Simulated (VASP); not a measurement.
Here is the system:

```xyz
2
Lattice="4.1710 0.0000 0.0000 0.0000 4.1710 0.0000 0.0000 0.0000 4.1710" Properties=species:S:1:pos:R:3 pbc="T T T"
Cs     0.0000     0.0000     0.0000
Au     2.0855     2.0855     2.0855
```

Computed with PBEsol GGA, VASP's PBE PAW potentials (set 64) (plane waves; VASP). Run with 400 eV cut-off, 11×11×11 Γ-centred mesh, Gaussian smearing of 0.010 eV, potentials Cs_sv Au.

Task: Give the direction-averaged independent-particle dielectric function (no local fields, no excitons; a broadening of 0.1 eV leaves a tail below the gap, and fine structure carries the noise of the k-mesh).

Result: 
```tsv
ħω (eV)	ε₁	ε₂
0.00	7.34	0.00
0.20	7.36	0.02
0.50	7.49	0.06
0.70	7.65	0.10
1.00	8.04	0.18
1.30	8.78	0.37
1.50	9.73	0.85
1.80	9.08	2.59
2.00	10.40	3.27
2.30	8.21	6.55
2.60	9.40	5.55
2.80	5.54	5.26
3.10	9.06	6.45
3.30	8.70	10.34
3.60	4.43	8.65
3.90	2.20	9.65
4.10	-0.40	6.99
4.40	1.37	5.67
4.60	0.63	6.76
4.90	-1.09	5.41
5.20	-0.48	3.32
5.40	-0.08	3.17
5.70	0.56	2.36
6.00	1.09	3.14
```
ε₂ peaks at 2.3 eV (height 6.5), 2.7 eV (height 7.2), 3.4 eV (height 11.1); ε₁(0) averages 7.34, so the electronic refractive index below the gap tends to √7.34 = 2.71.

The structure comes from a computed database's CsAu entry (Pm-3m); how it stands against other phases isn't given here. It was relaxed first, which changed the volume by -8 %.
